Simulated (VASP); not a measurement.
Setup of a static r2SCAN meta-GGA run with VASP's PBE PAW potentials (set 64).

Input for VASP

INCAR:
```
ALGO=Normal
EDIFF=1E-7
ENCUT=520
ISIF=2
ISMEAR=-5
LASPH=T
LCHARG=F
LEFG=T
LMAXMIX=4
LMIXTAU=T
LORBIT=11
LREAL=F
LWAVE=F
METAGGA=R2SCAN
NEDOS=601
NELM=100
PREC=Accurate
SYSTEM=ZnF2
```

**POSCAR**
```
ZnF2
4.7058170
  0.9999999657   0.0000000000   0.0000000000
  0.0000000000   0.9999999657   0.0000000000
  0.0000000000   0.0000000000   0.6659831462
Zn F
2 4
Cartesian
  0.9999999657   0.0000000000   0.0000000000
  0.4999999828   0.4999999828   0.3329915731
  0.3031916014   0.3031916014   0.0000000000
  0.8031915842   0.1968083814   0.3329915731
  0.1968083814   0.8031915842   0.3329915731
  0.6968083643   0.6968083643   0.0000000000
```

**KPOINTS**
```
Automatic mesh
0
Gamma
5 5 8
0 0 0
```

KPOINTS_OPT:
```
k-points along high-symmetry lines
6
Line-mode
Reciprocal
  0.000000   0.000000   0.000000 ! GAMMA
  0.000000   0.500000   0.000000 ! X

  0.000000   0.500000   0.000000 ! X
  0.500000   0.500000   0.000000 ! M

  0.500000   0.500000   0.000000 ! M
  0.000000   0.000000   0.000000 ! GAMMA

  0.000000   0.000000   0.000000 ! GAMMA
  0.000000   0.000000   0.500000 ! Z

  0.000000   0.000000   0.500000 ! Z
  0.000000   0.500000   0.500000 ! R

  0.000000   0.500000   0.500000 ! R
  0.500000   0.500000   0.500000 ! A

  0.500000   0.500000   0.500000 ! A
  0.000000   0.000000   0.500000 ! Z

  0.000000   0.500000   0.000000 ! X
  0.000000   0.500000   0.500000 ! R

  0.500000   0.500000   0.000000 ! M
  0.500000   0.500000   0.500000 ! A
```

POTCAR, in this order: Zn F (PBE.64 set). Program: vasp_std.

**Question.** What will the output report for the number of irreducible k-points (NKPTS), largest plane-wave count, number of space-group operations, FFT grid (NGX, NGY, NGZ)?

**Answer.** 
```
Property                                       Value
--------------------------------------  ------------
number of irreducible k-points (NKPTS)            30
largest plane-wave count                        1899
number of space-group operations                  16
FFT grid (NGX, NGY, NGZ)                36 × 36 × 24
```

The compound is ZnF2 in the rutile structure. It was relaxed first.
